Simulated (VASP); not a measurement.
Level of theory: PBEsol GGA, VASP's PBE PAW potentials (set 64) (plane waves; VASP).

VASP input:

**KPOINTS**
```
Regular mesh
0
Gamma
 7 7 4
0 0 0
```

File POSCAR:
```
CdS
1
    3.5592950980    -0.0000000015    -0.0000000000
   -1.7796475503     3.0824666243     0.0000000000
   -0.0000000000     0.0000000000     6.7871196680
Cd S
2 2
Direct
  0.3333330000   0.6666670000   0.0202950460
  0.6666670000   0.3333330000   0.5202950460
  0.3333330000   0.6666670000   0.3547049540
  0.6666670000   0.3333330000   0.8547049540
```

**INCAR**
```
SYSTEM=CdS
PREC=Accurate; ENCUT=500; LREAL=.FALSE.
LASPH=.TRUE.
EDIFF=1E-6; NELM=100; ALGO=Normal
LMAXMIX=4
ISMEAR=0; SIGMA=0.05
GGA=PS
IBRION=2; NSW=40; ISIF=3
EDIFFG=-0.02; PSTRESS=300
LWAVE=.FALSE.; LCHARG=.FALSE.
```

POTCAR, in this order: Cd S (PBE.64 set). Program: vasp_std.

Task: What does the run give for the energy per atom (σ→0)?

Result: 
```
Quantity                       Result
---------------------  --------------
energy per atom (σ→0)  -2.913 eV/atom
```

**OSZICAR**
```
...
DAV:   7    -0.117044297904E+02    0.66326E-02   -0.18635E+00  1236   0.897E+00    0.303E+00
DAV:   8    -0.116520638673E+02    0.52366E-01   -0.35714E-01  1264   0.708E+00    0.106E+00
DAV:   9    -0.116520847871E+02   -0.20920E-04   -0.34684E-02  1254   0.228E+00    0.195E-01
DAV:  10    -0.116520109698E+02    0.73817E-04   -0.12649E-03  1244   0.442E-01    0.661E-02
DAV:  11    -0.116520315023E+02   -0.20532E-04   -0.15999E-04  1236   0.107E-01    0.220E-02
DAV:  12    -0.116520341990E+02   -0.26967E-05   -0.93550E-06  1212   0.418E-02    0.189E-02
DAV:  13    -0.116520350133E+02   -0.81425E-06   -0.35651E-06  1008   0.241E-02
   1 F= 0.22910398E+01 E0= 0.22910398E+01  d E =0.229104E+01
```

The structure was generated: CdS was put into the wurtzite type (P6_3mc), its phase at ambient pressure. It was relaxed first under an external pressure of 30 GPa, where real CdS takes the denser rocksalt type, so this cell is hypothetical. With PSTRESS set, F and E0 in the last OSZICAR line include the pressure–volume term; the energy per atom doesn't.
